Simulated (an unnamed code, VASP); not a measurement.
# TaC (TaC strained to the junction's net): VASP beside the unnamed code

One calculation is typed for both programs; each brings its own data sets. How far apart do they land? The cell is generated by rule, not measured, and may not be a known phase. The structure shown is the end of the unnamed-code relaxation below.

Method: plane waves, with VASP 6.6.1 beside it; PBE with D3(BJ), in the unnamed code.

## 1. The starting structure

The structure is trigonal, space group R-3m (No. 166). Conventional cell: a = 3.120 Å, b = 3.120 Å, c = 7.739 Å, α = 90.00°, β = 90.00°, γ = 120.00°. Nearest to Ta lie 6 C at 2.22 Å. Nearest to C lie 6 Ta at 2.22 Å. Farther neighbours are not listed.

Coordinates:

```cif
data_structure
_symmetry_space_group_name_H-M 'R-3m:H'
_symmetry_Int_Tables_number 166
_cell_length_a 3.1200
_cell_length_b 3.1200
_cell_length_c 7.7392
_cell_angle_alpha 90.000
_cell_angle_beta 90.000
_cell_angle_gamma 120.000
_cell_volume 65.24
loop_
_atom_site_label
_atom_site_type_symbol
_atom_site_symmetry_multiplicity
_atom_site_Wyckoff_symbol
_atom_site_fract_x
_atom_site_fract_y
_atom_site_fract_z
_atom_site_occupancy
Ta1 Ta 3 a 0.00000 0.00000 0.00000 1
C1 C 3 b 0.33333 0.66667 0.16667 1
```

## 2. The unnamed code: relaxation, PBE with D3(BJ)

The unnamed code runs on its default PAW (the set named soft_2) files.

This run makes the geometry at which the two programs are then compared.

Input file input.yaml:

```yaml
crystal:
  lattice:
    - [3.12, 0.0, 0.0]
    - [-1.56, 2.7019992598, 0.0]
    - [0.0, 0.0, 7.8416133522]
  atoms:
    - { symbol: Ta, position: [0.0, 0.0, 0.0] }
    - { symbol: C, position: [0.3333333333, 0.6666666667, 0.1666666667] }
    - { symbol: Ta, position: [0.6666666667, 0.3333333333, 0.3333333333] }
    - { symbol: C, position: [0.0, 0.0, 0.5] }
    - { symbol: Ta, position: [0.3333333333, 0.6666666667, 0.6666666667] }
    - { symbol: C, position: [0.6666666667, 0.3333333333, 0.8333333333] }
kpoints:
  mp_grid: { grid: [12, 12, 4] }
scf:
  occupations: { method: fermi_dirac, width: 0.1 }
  max_iter: 150
hamiltonian:
  xc: pbe
  dispersion: d3bj
relax:
  f_tol: 0.01
  max_steps: 40
  cell: { fix: [a, b, angles] }
```

The run is started by

```console
$ dft run input.yaml --threads 4 --pin off --max-ram 16384MiB --backend cpu --events-out ev --progress --plain --runs-dir out
```

Numbers of over 12 decimals in the logs are rounded to 6 here.

The program printed:

```text
Engine: dft, aarch64-unknown-linux-gnu
Pseudopotentials: kind: paw
Pseudopotential: Ta, paw, valence charge 13, recommended cutoff 420 eV (normal), Ta.paw
Pseudopotential: C, paw, valence charge 4, recommended cutoff 420 eV (normal), C.paw
Functional definition: PBE
  parameter kappa = 0.804
  parameter beta = 0.066725
  exchange = pbe_x(kappa = kappa, mu = beta*pi^2/3)
  correlation = pbe_c(beta = beta)
Crystal: 6 atoms, lattice volume = 66.107 Å³
Basis set: ecut = 420 eV, 1275 PW (Γ), exchange–correlation on 48×48×108 points (8 copies of the dense FFT grid, shifted against one another)
Bands: 32, of which v1, the nominal top of the filled ones, is band 26 counted from 1 (25 counted from 0)
Symmetry: 36 space group operations
Space group: R-3m (ITA 166), of the structure as read, at distance tolerance 4.0e-5 Å
k-points: 69 of 576
Non-local potential: Ta, projectors of the file, l = 0: 3, l = 1: 2, l = 2: 2, l = 3: 1
Non-local potential: C, projectors of the file, l = 0: 2, l = 1: 2, l = 2: 1
PAW form: soft (Blöchl's): semilocal exchange-correlation on the pseudo side does not see the compensation charge
PAW one-centre angular grid: Ta, 590 points (default); XC on 64 Gauss nodes
PAW one-centre angular grid: C, 110 points (default); XC on 64 Gauss nodes
Initial density: superposition of atomic densities (neutral atoms: chi_scale 0, normalization atom), corrected by the library's trained network
Initial wavefunctions: pseudopotential atomic-orbital guess
Functional: x = pbe(κ = 0.804, μ = 0.219515), c = pbe(β = 0.066725)
SCF iter   1: F=—  HF=-30555.907477 eV  |F-HF|=—  |Δ(HF+E_count)|=         —  Δρ=1.94e-3  dr2=1.67e-3  ethr=1.77e-3  ⟨swp⟩=5.3  Hψ=9019  notcnv=0
preconditioner: auto → Kerker (q_TF=auto, 2.613 Å⁻¹)  [metal: Δε(μ)=0.015 eV  Ē_g=8.437 eV  σ=0.100 eV  W_gap=0.04  n_scr=24 (ndim 8)  ℏωp=23.7 eV  f_vac=0.000  D(μ)=1.79/eV (n_scr^D=4)]
SCF iter   2: F=—  HF=-30555.907306 eV  |F-HF|=—  |Δ(HF+E_count)|=   1.71e-4  Δρ=1.05e-3  dr2=3.44e-4  ethr=3.27e-6  ⟨swp⟩=2.0  Hψ=4494  notcnv=0
SCF iter   3: F=—  HF=-30555.907563 eV  |F-HF|=—  |Δ(HF+E_count)|=   2.57e-4  Δρ=2.72e-4  dr2=2.35e-5  ethr=6.74e-7  ⟨swp⟩=2.0  Hψ=3088  notcnv=0
SCF iter   4: F=—  HF=-30555.907620 eV  |F-HF|=—  |Δ(HF+E_count)|=   5.74e-5  Δρ=5.59e-5  dr2=2.13e-6  ethr=4.61e-8  ⟨swp⟩=2.0  Hψ=2934  notcnv=0
SCF iter   5: F=—  HF=-30555.907620 eV  |F-HF|=—  |Δ(HF+E_count)|=   2.93e-8  Δρ=1.66e-5  dr2=1.20e-7  ethr=4.18e-9  ⟨swp⟩=2.0  Hψ=3127  notcnv=0
SCF iter   6: F=-30555.907620 eV  HF=-30555.907620 eV  |F-HF|=2.18e-9  |Δ(HF+E_count)|=   2.21e-9  Δρ=3.17e-6  dr2=4.60e-9  ethr=1.96e-10  ⟨swp⟩=4.0  Hψ=6898  notcnv=0
SCF 1 converged in 6 iterations: F = -30555.907620 eV  dr2 = 4.60e-9
  greatest PAW one-centre occupation: 0.999 electrons in one spin orbital (limit 2), on the Ta atom at site 4 (counted from 0), in its partial waves of l = 0
relax step   1: F+E_penalty+E_count = -30555.90762020 eV  Δ(F+E_penalty+E_count) = +0.000e0 eV  max|allowed force component| = 7.442e-27 eV/Å  Δτ_max = 0.0000 Å  P = -1.216 GPa  Ω = 66.107 Å³  fix = [a, b, alpha, beta, gamma]  reactions: a +2.060, b +2.060 GPa  (6 SCF iters, dr2 threshold 1.00e-7 eV, accepted)
[...]
relax step   2: F+E_penalty+E_count = -30555.90967074 eV  Δ(F+E_penalty+E_count) = -2.051e-3 eV  max|allowed force component| = 1.209e-26 eV/Å  Δτ_max = 0.0000 Å  P = +8.158 GPa  Ω = 64.375 Å³  energy of the carried Pulay correction = +3.356e-3 eV  fix = [a, b, alpha, beta, gamma]  (5 SCF iters, dr2 threshold 6.00e-7 eV, rejected (line search))
[...]
relax step   3: F+E_penalty+E_count = -30555.93032889 eV  Δ(F+E_penalty+E_count) = -2.271e-2 eV  max|allowed force component| = 2.406e-28 eV/Å  Δτ_max = 0.0000 Å  P = +3.131 GPa  Ω = 65.272 Å³  energy of the carried Pulay correction = +1.606e-3 eV  fix = [a, b, alpha, beta, gamma]  reactions: a +4.825, b +4.825 GPa  (7 SCF iters, accepted)
[...]
relax step   4: F+E_penalty+E_count = -30555.93040598 eV  Δ(F+E_penalty+E_count) = -7.709e-5 eV  max|allowed force component| = 4.813e-27 eV/Å  Δτ_max = 0.0000 Å  P = +3.284 GPa  Ω = 65.244 Å³  energy of the carried Pulay correction = +1.661e-3 eV  fix = [a, b, alpha, beta, gamma]  reactions: a +4.923, b +4.923 GPa  (3 SCF iters, dr2 threshold 1.64e-7 eV, accepted)
[...]
relax step   5: F+E_penalty+E_count = -30555.92893021 eV  Δ(F+E_penalty+E_count) = +1.476e-3 eV  max|allowed force component| = 5.524e-28 eV/Å  Δτ_max = 0.0000 Å  P = +3.256 GPa  Ω = 65.244 Å³  fix = [a, b, alpha, beta, gamma]  reactions: a +4.909, b +4.909 GPa  stress off target by 4.93e-2 GPa on what of the cell is left free  SCF on the basis re-selected at this cell (its energy is not comparable with the rows above)  (5 SCF iters)
basis re-selected at this cell: Δ(F+E_penalty+E_count) = +1.476e-3 eV, ΔP = -0.028 GPa vs the last step (what re-selecting the basis moved, of the pressure what is left beyond the Pulay correction that the steps carried, after the strain that the cell walked since its last selection, with what the two solves' SCF thresholds leave and, on support functions, any second-order correction that the steps lacked; it is no m [...]
SCF converged after 5 iterations
Free energy (F): -30555.928930 eV
Harris-Foulkes:  -30555.928930 eV  (|F-HF|=0.00e0)
Internal energy: -30555.872091 eV  (E = F + TS)
E sigma→0 (E₀):  -30555.900511 eV
Entropy (-TS):   -0.056839 eV (-9.473 meV/atom)
Fermi energy:    20.379485 eV
--- Per-component energies (eV) ---
  E_band       = -175.175858
  E_kinetic    = 1375.637745
  E_local      = -1627.483535  (includes V_loc(G=0)·N_el)
  E_nonlocal   = 123.901469
  E_hartree    = 556.400934
  E_xc         = -805.877442
  E_vxc        = -799.307632  (∫ρ·V_xc dr)
  E_paw        = -25488.439138  (= ΣΔE_a)
  E_vpaw       = -360.726326  (= ΣTr[D̂ρ^β])
  E_aug_tail   = 0.000566  (compensation charges beyond the density's cutoff)
  E_ewald      = -4687.205187
  E_disp       = -2.807504  (pairwise vdW)
  E_smearing   = -0.056839  (= −TS)
  E_closure    = 0.000000  (closes the sum)
  Σ components = -30555.928930   (vs F -30555.928930, Δ=0.00e0)
--- Forces (eV/Å), atoms counted from 1 ---
  atom   1  Ta     0.00000000     0.00000000    -0.00000000
  atom   2  C      0.00000000     0.00000000     0.00000000
  atom   3  Ta    -0.00000000     0.00000000     0.00000000
  atom   4  C      0.00000000     0.00000000     0.00000000
  atom   5  Ta     0.00000000     0.00000000    -0.00000000
  atom   6  C     -0.00000000     0.00000000    -0.00000000
  max |Σ_I F_I| component: 3.19e-27 eV/Å
--- Stress (GPa, compression-positive) ---
        4.908665      -0.000000      -0.000000
       -0.000000       4.908665      -0.000000
       -0.000000      -0.000000      -0.049289
  P = ⅓ Tr σ = 3.2560 GPa (32.560 kbar)
--- Relaxed structure (4 steps of the walk, 3 accepted, 1 SCFs on fresh bases) ---
  F+E_penalty+E_count = -30555.92893021 eV   max|allowed force component| = 5.524e-28 eV/Å   (the final SCF, on the basis selected at the relaxed cell)
  cell:  # Å, volume = 65.2436 Å³
    - [3.120000, 0, 0]
    - [-1.560000, 2.701999, 0]
    - [0, 0, 7.739238]
  atoms:
    - { symbol: Ta, position: [0, 0, 0] }
    - { symbol: C, position: [0.333333, 0.666667, 0.166667] }
    - { symbol: Ta, position: [0.666667, 0.333333, 0.333333] }
    - { symbol: C, position: [0, 0, 0.5] }
    - { symbol: Ta, position: [0.333333, 0.666667, 0.666667] }
    - { symbol: C, position: [0.666667, 0.333333, 0.833333] }
```

It took 8.8 s on 4 threads of Arm Neoverse V1, shared host; peak memory 0.45 GiB.

## 3. VASP: single point, PBE with D3(BJ)

The same cell, functional, mesh and smearing now go to VASP, with its own data sets.

Lines of VASP's logs that name or quote its potential files are left out.

Input file INCAR:

```
SYSTEM = TaC
PREC = Accurate
ENCUT = 600
EDIFF = 1E-06
NELM = 120
ISMEAR = -1
SIGMA = 0.1
LREAL = .FALSE.
ALGO = Normal
GGA = PE
IVDW = 12
NBANDS = 28
LASPH = .TRUE.
LORBIT = 11
LWAVE = .FALSE.
LCHARG = .FALSE.
ISIF = 2
GGA_COMPAT = .FALSE.
KPAR = 2
```

Input file POSCAR:

```
TaC
1.0
    3.1200000000      0.0000000000      0.0000000000
   -1.5600000000      2.7019992598      0.0000000000
    0.0000000000      0.0000000000      7.7392377799
Ta C
3 3
Direct
    0.0000000000      0.0000000000      0.0000000000
    0.6666666667      0.3333333333      0.3333333333
    0.3333333333      0.6666666667      0.6666666667
    0.3333333333      0.6666666667      0.1666666667
    0.0000000000      0.0000000000      0.5000000000
    0.6666666667      0.3333333333      0.8333333333
```

Input file KPOINTS:

```
Automatic mesh
0
Gamma
12 12 4
0 0 0
```

PAW data sets: Ta_pv and C (PBE family, release 64).

The run is started by

```console
$ mpirun -np 2 vasp_std
```

The program printed:

```text
[banner, memory and clock lines left out]
running    2 mpi-ranks, on    1 nodes
 distrk:  each k-point on    1 cores,    2 groups
 distr:  one band on    1 cores,    1 groups

 POSCAR found type information on POSCAR TaC
 POSCAR found :  2 types and       6 ions
 LDA part: xc-table for (Slater+PW92), standard interpolation
 POSCAR, INCAR and KPOINTS ok, starting setup
 FFT: planning ... GRIDC
 FFT: planning ... GRID_SOFT
 FFT: planning ... GRID
 WAVECAR not read
 entering main loop
       N       E                     dE             d eps       ncg     rms          rms(c)
DAV:   1     0.415110266629E+03    0.41511E+03   -0.26600E+04  3864   0.184E+03
DAV:   2    -0.542244078420E+02   -0.46933E+03   -0.45912E+03  4496   0.493E+02
DAV:   3    -0.765587064547E+02   -0.22334E+02   -0.21940E+02  4852   0.955E+01
DAV:   4    -0.769798693398E+02   -0.42116E+00   -0.41253E+00  5024   0.121E+01
DAV:   5    -0.769872744193E+02   -0.74051E-02   -0.73620E-02  4964   0.133E+00    0.440E+01
DAV:   6    -0.667333007325E+02    0.10254E+02   -0.58378E+01  4580   0.378E+01    0.179E+01
DAV:   7    -0.666084280608E+02    0.12487E+00   -0.16306E+00  4640   0.729E+00    0.817E+00
DAV:   8    -0.665686659734E+02    0.39762E-01   -0.11280E-01  4560   0.210E+00    0.567E-01
DAV:   9    -0.665658989903E+02    0.27670E-02   -0.32243E-02  4948   0.741E-01    0.215E-01
DAV:  10    -0.665654618802E+02    0.43711E-03   -0.66994E-03  4848   0.502E-01    0.772E-02
DAV:  11    -0.665653802895E+02    0.81591E-04   -0.26922E-04  4968   0.108E-01    0.274E-02
DAV:  12    -0.665653658843E+02    0.14405E-04   -0.11135E-04  4976   0.584E-02    0.998E-03
DAV:  13    -0.665653650907E+02    0.79369E-06   -0.37498E-06  3948   0.126E-02
   1 F= -.69372001E+02 E0= -.69343579E+02  d E =-.568449E-01
```

Parts of OUTCAR (step 3):

```text
ion  position               nearest neighbor table
   1  0.000  0.000  0.000-   4 2.22   6 2.22   4 2.22   6 2.22   6 2.22   4 2.22   2 3.15   3 3.15
                             3 3.15   2 3.15   3 3.15   2 3.15
   2  0.667  0.333  0.333-   4 2.22   4 2.22   4 2.22   5 2.22   5 2.22   5 2.22   1 3.15   1 3.15
                             1 3.15   3 3.15   3 3.15   3 3.15
   3  0.333  0.667  0.667-   6 2.22   6 2.22   6 2.22   5 2.22   5 2.22   5 2.22   1 3.15   1 3.15
                             1 3.15   2 3.15   2 3.15   2 3.15
   4  0.333  0.667  0.167-   2 2.22   2 2.22   2 2.22   1 2.22   1 2.22   1 2.22
   5  0.000  0.000  0.500-   2 2.22   3 2.22   3 2.22   2 2.22   2 2.22   3 2.22
   6  0.667  0.333  0.833-   3 2.22   3 2.22   3 2.22   1 2.22   1 2.22   1 2.22

  LATTYP: Found a hexagonal cell.
 ALAT       =     3.1200000000
 C/A-ratio  =     2.4805249295

 Subroutine GETGRP returns: Found 12 space group operations
 (whereof 12 operations were pure point group operations)

The static configuration has the point symmetry D_3d.

 Found     69 irreducible k-points:

   k-points           NKPTS =     69   k-points in BZ     NKDIM =     69   number of bands    NBANDS=     28

   dimension x,y,z NGX =    28 NGY =   28 NGZ =   64
   dimension x,y,z NGXF=    56 NGYF=   56 NGZF=  128

   ENCUT  =  600.0 eV  44.10 Ry    6.64 a.u.   6.23  6.23 15.46*2*pi/ulx,y,z

   NELECT =      45.0000    total number of electrons

 k-points in reciprocal lattice and weights: Automatic mesh
   0.00000000  0.00000000  0.00000000       0.002
   0.08333333  0.00000000  0.00000000       0.010
   0.16666667  0.00000000  0.00000000       0.010
   0.25000000  0.00000000  0.00000000       0.010
   0.33333333  0.00000000  0.00000000       0.010
   0.41666667  0.00000000  0.00000000       0.010
   0.50000000  0.00000000  0.00000000       0.005
   0.08333333  0.08333333  0.00000000       0.010
   0.16666667  0.08333333  0.00000000       0.021
[...]
0.33333333  0.25000000  0.50000000       0.021
   0.33333333  0.33333333  0.50000000       0.003

 average (electrostatic) potential at core
       1 -35.0324       2 -35.0324       3 -35.0324       4 -46.5231       5 -46.5231
       6 -46.5231

 E-fermi :   8.5634

 k-point     1 :       0.0000    0.0000    0.0000
  band No.  band energies     occupation
    ...
     20       7.2622      2.00000
     21       7.2622      2.00000
     22       8.0075      1.99233
     23       8.1071      1.97935
     24       8.1071      1.97935
     25       9.2395      0.00231
     26       9.2395      0.00231
     27      10.0157      0.00000
     28      10.0157      0.00000

 k-point     2 :       0.0833    0.0000    0.0000
  band No.  band energies     occupation
    ...
     20       6.6634      2.00000
     21       6.8008      2.00000
     22       7.2824      1.99999
     23       8.1007      1.98063
     24       8.6061      0.78979
     25       9.0044      0.02401
     26       9.5594      0.00009
     27      10.0464      0.00000
     28      10.0620      0.00000

 k-point     3 :       0.1667    0.0000    0.0000
  band No.  band energies     occupation
    ...
     20       5.5070      2.00000
     21       5.9109      2.00000
     22       7.4701      1.99996
     23       8.0034      1.99263
     24       8.6041      0.79925
     25       9.2673      0.00175
     26       9.4270      0.00036
     27      10.7177      0.00000
     28      11.2977      0.00000

 Edisp (eV)   -2.80664

  Total       2.27450     2.27450     0.25862     0.00000     0.00000     0.00000
  in kB      55.85460    55.85460     6.35095     0.00000     0.00000     0.00000
  external pressure =       39.35 kB  Pullay stress =        0.00 kB

  energy-cutoff  :      600.00
  volume of cell :       65.24
      direct lattice vectors                 reciprocal lattice vectors
     3.120000000  0.000000000  0.000000000     0.320512821  0.185048163  0.000000000
    -1.560000000  2.701999260  0.000000000     0.000000000  0.370096326  0.000000000
     0.000000000  0.000000000  7.739237780     0.000000000  0.000000000  0.129211691

 POSITION                                       TOTAL-FORCE (eV/Angst)
 -----------------------------------------------------------------------------------
      0.00000      0.00000      0.00000        -0.000000      0.000000     -0.000000
      1.56000      0.90067      2.57975         0.000000      0.000000     -0.000000
     -0.00000      1.80133      5.15949         0.000000     -0.000000      0.000000
     -0.00000      1.80133      1.28987        -0.000000     -0.000000      0.000000
      0.00000      0.00000      3.86962         0.000000      0.000000     -0.000000
      1.56000      0.90067      6.44936         0.000000      0.000000     -0.000000
 -----------------------------------------------------------------------------------
    total drift:                               -0.000000      0.000000      0.000000

  FREE ENERGIE OF THE ION-ELECTRON SYSTEM (eV)
  ---------------------------------------------------
  free  energy   TOTEN  =       -69.3720012775 eV

  energy  without entropy=      -69.3151564123  energy(sigma->0) =      -69.34357884

 total charge
# of ion       s       p       d       tot
------------------------------------------
    1        0.306   6.283   2.412   9.002
    2        0.306   6.283   2.412   9.002
    3        0.306   6.283   2.412   9.002
    4        0.866   1.599   0.000   2.465
    5        0.866   1.599   0.000   2.465
    6        0.866   1.599   0.000   2.465
--------------------------------------------------
tot          3.519  23.646   7.236  34.401

[... 3 further parts left out ...]
```

Dispersion corrections of this kind ignore metallic screening and tend to overbind metals.

## 4. Differences

Known differences besides the potentials themselves: the data sets hold 51 valence electrons in the unnamed code (on its default PAW (the set named soft_2) files) and 45 in VASP; the cutoff is 420 eV in the unnamed code and 600 eV in VASP; the unnamed code's pressure holds a Pulay correction, VASP's none. Total energies have different zeros and are not compared.

Compared:

```
      quantity  unnamed  VASP  difference
pressure (GPa)    3.26  3.94       -0.68
```

## 5. Outcome

```yaml
difference_in_pressure_single_point_pbe_with_d3_bj: -0.68 GPa
```

The difference in pressure is -0.68 GPa (single point, PBE with D3(BJ)), within the 1 GPa picked in this series as the mark of a large difference. The data sets hold unlike numbers of valence electrons (51 in the unnamed code and 45 in VASP), so part of the differences may come from the potentials. How closely two codes agree says nothing of how well the functional describes the real material.

[Lines on the potential files, build, host, timing and source positions are cut from VASP's logs without a mark.]

[Logs are printed without paths, hosts, clocks, repeated set-up lines and the standing remarks that a program may print on its own settings, such as how far it seeks lower states.]

[Hosts, paths, dates, database ids (printed as entryN), source tags and the programs' standing remarks are cut or masked in the printed files.]

[VASP runs that did not converge can be left out without a line of their own.]
